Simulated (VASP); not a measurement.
```yaml
crystal:
  lattice:
    - [0.00000, 3.00191, 3.00191]
    - [3.00191, 0.00000, 3.00191]
    - [3.00191, 3.00191, 0.00000]
  atoms:
    - { symbol: Pb, position: [0.00000, 0.00000, 0.00000] }
    - { symbol: S, position: [0.50000, 0.50000, 0.50000] }
```

These are PBE GGA, VASP's PBE PAW potentials (set 64) (plane waves; VASP 6.6.1) values and carry that method's errors. Spin–orbit coupling is left out; in PbS it lowers the conduction band edge markedly, so the gaps here hold only without it. Numerical set-up: 480 eV cut-off, 8×8×8 Γ-centred mesh, Gaussian smearing of 0.050 eV, potentials Pb_d S.

Each relaxation starts from this cell; other phases were not tried.

Question: The cell is relaxed at 1 GPa. What happens?

Answer: The volume per atom goes from 27.05 to 26.60 Å³ (-1.7 %), and the cell becomes a = b = c = 5.970 Å, α = β = γ = 90.00°, space group Fm-3m. The gap on the mesh goes from 0.49 to 0.43 eV.

Question: The cell is relaxed at 5 GPa. What happens?

Answer: The volume per atom goes from 27.05 to 25.02 Å³ (-7.5 %), and the cell becomes a = 5.849 Å, b = 5.849 Å, c = 5.849 Å, α = 90.00°, β = 90.00°, γ = 90.00°, space group Fm-3m. The gap on the mesh goes from 0.49 to 0.20 eV.

Failed runs are left out, and for metals the shear rows, which the mesh's noise covers.

The compound is PbS in the rock salt structure.
